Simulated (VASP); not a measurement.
# H14SO6 in VASP: further runs, part 3 of 3

VASP 6.6.1. The steps go on from the part before.

## (6) Single point, PBE

The input, INCAR:

```
PREC = Accurate ; ENCUT = 520
EDIFF = 1E-6 ; ISMEAR = -1
SIGMA = 0.05 ; LREAL = Auto
LASPH = T ; NELM = 100
ALGO = Fast ; ISIF = 2
LWAVE = F ; LCHARG = F
GGA = PE ; NBANDS = 44
```

The input, KPOINTS:

```
Automatic mesh
0
Gamma
  1 1 1
```

The input, POSCAR:

```
H14SO6
1.0
    6.2144650000      0.0000000000      0.0000000000
    0.0000000000      6.2144650000      0.0000000000
    0.0000000000      0.0000000000      6.2144650000
O H S
6 14 1
Direct
    0.4646095843      0.4306404493      0.9157988660
    0.2338254379      0.5126426812      0.3138484166
    1.0588200271      0.1921967539      0.0810850170
    0.7800188753      0.5427337671      0.2263428952
    0.5683675103      0.1127530688      0.1975230370
    0.2873940074      0.8753448607      0.5422671139
    0.3760098416      0.4767264761      1.0496800610
    0.3659204775      0.3344616150      0.8394447471
    0.3514220452      0.5807579574      0.4079031743
    0.2585902407      0.3506335622      0.3031314844
    0.9790384208      0.3165196039      0.0964041152
    0.9780246570      0.1170655881     -0.0328910051
    0.8254612424      0.6811527621      0.2838860626
    0.7603389833      0.5839118894      0.0788161169
    0.5563471675      0.1949805816      0.0610028377
    0.7232159164      0.0470354246      0.1989551796
    0.3293284297      0.9656663928      0.4179925384
    0.4035906550      0.9188079746      0.6335863184
   -0.0535846609      0.8513685410      0.6369011653
   -0.2704818516      0.6590752382      0.7604355323
   -0.1604482445      0.8356793384      0.8209073508
```

Potentials or basis: VASP PAW PBE potentials, release 64 (O, H, S).

Launch:

```sh
> cat potpaw_PBE.64/O/POTCAR potpaw_PBE.64/H/POTCAR potpaw_PBE.64/S/POTCAR > POTCAR
> mpirun -np 1 vasp_gam > vasp.out
```

OUTCAR:

```text
PREC = Accurate
   ENCUT = 520
   EDIFF = 1E-6
   ISMEAR = -1
   LREAL = Auto
   LASPH = T
   NELM = 100
   ISIF = 2
   GGA = PE

 ion  position               nearest neighbor table
   1  0.465  0.431  0.916-   8 0.98   7 1.04
   2  0.234  0.513  0.314-  10 1.02   9 1.03
   3  0.059  0.192  0.081-  11 0.92  12 0.99
   4  0.780  0.543  0.226-  14 0.96  13 0.97
   5  0.568  0.113  0.198-  15 0.99  16 1.05
   6  0.287  0.875  0.542-  18 0.96  17 0.99
   7  0.376  0.477  0.050-   1 1.04
   8  0.366  0.334  0.839-   1 0.98
   9  0.351  0.581  0.408-   2 1.03
  10  0.259  0.351  0.303-   2 1.02
  11  0.979  0.317  0.096-   3 0.92
  12  0.978  0.117  0.967-   3 0.99
  13  0.825  0.681  0.284-   4 0.97
  14  0.760  0.584  0.079-   4 0.96
  15  0.556  0.195  0.061-   5 0.99
  16  0.723  0.047  0.199-   5 1.05
  17  0.329  0.966  0.418-   6 0.99
  18  0.404  0.919  0.634-   6 0.96
  19  0.946  0.851  0.637-  21 1.33
  20  0.730  0.659  0.760-  21 1.35
[... 204 lines left out ...]
 cond. band min:       0.8963236039   @ k =   0.0000   0.0000   0.0000
 fundamental gap:      4.0849886687
 Fermi energy:        -1.9600512945

 k-point     1 :       0.0000    0.0000    0.0000
  band No.  band energies     occupation
      1     -22.5014      2.00000
      2     -22.2526      2.00000
      3     -22.0915      2.00000
      4     -21.8280      2.00000
      5     -21.0553      2.00000
      6     -20.9873      2.00000
[... 32 lines left out ...]
     39       6.3859      0.00000
     40       7.1595      0.00000
 [bands above 40 left out]

------------------------ aborting loop because EDIFF is reached ----------------------------------------

  FORCE on cell =-STRESS in cart. coord.  units (eV):
  Direction    XX          YY          ZZ          XY          YZ          ZX
  --------------------------------------------------------------------------------------
  -------------------------------------------------------------------------------------
  Total       -0.5040258      1.6777407      2.2141846      0.4315016     -0.3435832      1.2323367
  in kB       -3.3647444     11.2001587     14.7813182      2.8805917     -2.2936716      8.2267578
  external PRESSURE =       7.5389108 kB  Pullay stress =       0.0000000 kB

 VOLUME and BASIS-vectors are now :
 -----------------------------------------------------------------------------
  energy-cutoff  :      520.00
  volume of cell :      240.00
      direct lattice vectors                 reciprocal lattice vectors
     6.214465000  0.000000000  0.000000000     0.160914898  0.000000000  0.000000000
     0.000000000  6.214465000  0.000000000     0.000000000  0.160914898  0.000000000
     0.000000000  0.000000000  6.214465000     0.000000000  0.000000000  0.160914898

 POSITION                                       TOTAL-FORCE (eV/Angst)
 -----------------------------------------------------------------------------------
      2.88730      2.67620      5.69120        -0.875267      0.105608      0.838309
      1.45310      3.18580      1.95040         1.784718     -1.097021      0.495346
      0.36553      1.19440      0.50390         1.144037     -2.804675     -1.125367
      4.84740      3.37280      1.40660        -0.091572      0.326002      0.560904
      3.53210      0.70070      1.22750         2.131090     -1.649218      0.292839
      1.78600      5.43980      3.36990         0.139809      0.718135     -0.998250
[... 13 lines left out ...]
      4.53357      4.09580      4.72570        -0.256238     -0.067181     -0.046744
      5.21737      5.19330      5.10150        -0.536702     -0.050601     -0.062000
 -----------------------------------------------------------------------------------
    total drift:                               -0.011738     -0.006599      0.002654

  FREE ENERGIE OF THE ION-ELECTRON SYSTEM (eV)
  ---------------------------------------------------
  free  energy   TOTEN  =       -96.9550208789 eV

  energy  without entropy=      -96.9550208788  energy(sigma->0) =      -96.95502088
```

stdout:

```text
POSCAR found type information on POSCAR O H S
 POSCAR found :  3 types and      21 ions
 scaLAPACK will be used
 LDA part: xc-table for (Slater+PW92), standard interpolation
 POSCAR, INCAR and KPOINTS ok, starting setup
 FFT: planning ... GRIDC
 FFT: planning ... GRID_SOFT
 FFT: planning ... GRID
 WAVECAR not read
 entering main loop
```

Wall time 27 s (1 thread of Intel Xeon Platinum 8259CL at 2.50GHz (Skylake/Cascade Lake), shared host); peak memory 0.3 GiB.

Results:

```
Free energy            : -96.9550 eV
Pressure               : 0.8 GPa
Largest force          : 3.568 eV/Å
Band gap on the k mesh : 4.08 eV, direct
```

Forces in eV/Å, atoms in the order of the input:
```
O   -0.875  0.106  0.838
O    1.785 -1.097  0.495
O    1.144 -2.805 -1.125
O   -0.092  0.326  0.561
O    2.131 -1.649  0.293
O    0.140  0.718 -0.998
H    0.756 -0.214 -1.129
H   -0.017  0.354  0.044
H   -1.546 -0.935 -1.049
H   -0.067  1.851  0.454
H   -1.645  3.031  0.914
H    0.531 -0.032  0.389
H    0.428 -0.231  0.389
H   -0.378 -0.208 -0.776
H    0.156  0.066  0.442
H   -2.544  1.355 -0.044
H   -0.361 -0.387 -0.302
H    0.661 -0.079  1.172
H    0.586 -0.050 -0.457
H   -0.256 -0.067 -0.047
S   -0.537 -0.051 -0.062
```

Levels at points of the mesh, in eV from the valence-band top:
```tsv
k point	band 25	band 26	band 27	band 28	band 29	band 30	band 31	band 32
(0.00, 0.00, 0.00)	-0.75	-0.35	-0.19	0.00	4.08	5.24	6.67	7.57
```

Expect the measured gap to be larger: semilocal functionals such as PBE lack the derivative discontinuity.

## (7) Single point, PBE

The input, INCAR:

```
SYSTEM = H14SO6
ALGO     = Normal         ! electronic algorithm
EDIFF    = 1E-6           ! SCF threshold, eV
ENCUT    = 520            ! plane-wave cutoff, eV
GGA      = PE             ! functional
ISIF     = 2              ! what is computed and relaxed
ISMEAR   = -1             ! smearing method
LASPH    = .TRUE.         ! aspherical terms in the spheres
LCHARG   = .FALSE.        ! write CHGCAR
LREAL    = Auto         
LWAVE    = .FALSE.        ! write WAVECAR
NBANDS   = 44             ! bands
NELM     = 80             ! most SCF steps
PREC     = Accurate       ! precision mode
SIGMA    = 0.05           ! smearing width, eV
```

The input, KPOINTS:

```
k-points
0
G
  1 1 1
  0 0 0
```

The input, POSCAR:

```
H14SO6
1.0
    6.2144650000      0.0000000000      0.0000000000
    0.0000000000      6.2144650000      0.0000000000
    0.0000000000      0.0000000000      6.2144650000
O H S
6 14 1
Direct
    0.4793815719      0.4216774895      0.9054842211
    0.2274853909      0.5158287962      0.3001062843
    1.0636635656      0.2020769286      0.0740530359
    0.7787798306      0.5471267438      0.2401333019
    0.5769603659      0.1235182755      0.2027205882
    0.2791229816      0.8715311777      0.5332719711
    0.3938553037      0.4965351000      1.0611050187
    0.3477692770      0.3744489670      0.8339897320
    0.2779000284      0.5877094810      0.4279209876
    0.2776425646      0.3701525393      0.2969040778
    0.9848313572      0.3450015408      0.0900801598
    1.0048813534      0.1148610540     -0.0456998310
    0.8044296653      0.6951845412      0.2804263923
    0.7519875001      0.5322903902      0.0913352960
    0.5624941165      0.2070974734      0.0732645529
    0.7147357013      0.0685497464      0.1700548639
    0.2847550030      0.9370074496      0.3889152164
    0.3826395353      0.9311340558      0.6337472333
   -0.0173788090      0.8137305464      0.6466365166
   -0.2307841463      0.6382045759      0.7663732920
   -0.1675606830      0.8415044577      0.8282289787
```

Launch:

```sh
> cat potpaw_PBE.64/O/POTCAR potpaw_PBE.64/H/POTCAR potpaw_PBE.64/S/POTCAR > POTCAR
> mpirun -np 1 vasp_gam > vasp.out
```

It took 25 s on 1 thread of Intel Xeon Platinum 8259CL at 2.50GHz (Skylake/Cascade Lake), shared host; peak memory 0.29 GiB.

It converged, with:

```
Free energy            : -96.2760 eV
Pressure               : 0.4 GPa
Largest force          : 4.197 eV/Å
Band gap on the k mesh : 3.85 eV, direct
```

Forces in eV/Å, atoms in the order of the input:
```
O   -1.961  1.861  3.210
O    0.008  0.185 -1.198
O   -0.609  0.807 -0.386
O    0.033 -0.608  1.848
O   -1.016 -0.590  0.895
O   -0.705 -0.388 -0.290
H    1.683 -1.291 -2.931
H    0.114 -0.134 -0.114
H    0.528  0.508  0.515
H    0.180 -0.883  0.417
H    0.637 -1.496 -0.012
H    0.154  0.699  0.603
H    0.150  0.139 -0.520
H   -0.562  0.605 -1.305
H   -1.010  1.036 -0.928
H    1.662 -0.889  0.502
H    0.631  0.208  0.665
H    0.300  0.275 -0.457
H   -0.841  0.854  1.662
H   -0.302  0.489  0.525
S    0.927 -1.387 -2.702
```

Stress tensor (GPa, compression positive):
```
 1.62  1.40  3.13
 1.40  1.31 -2.68
 3.13 -2.68 -1.88
```

Levels at points of the mesh, in eV from the valence-band top:
```tsv
k point	band 25	band 26	band 27	band 28	band 29	band 30	band 31	band 32
(0.00, 0.00, 0.00)	-0.84	-0.43	-0.34	0.00	3.85	4.78	6.51	7.28
```

Expect the measured gap to be larger: semilocal functionals such as PBE lack the derivative discontinuity.
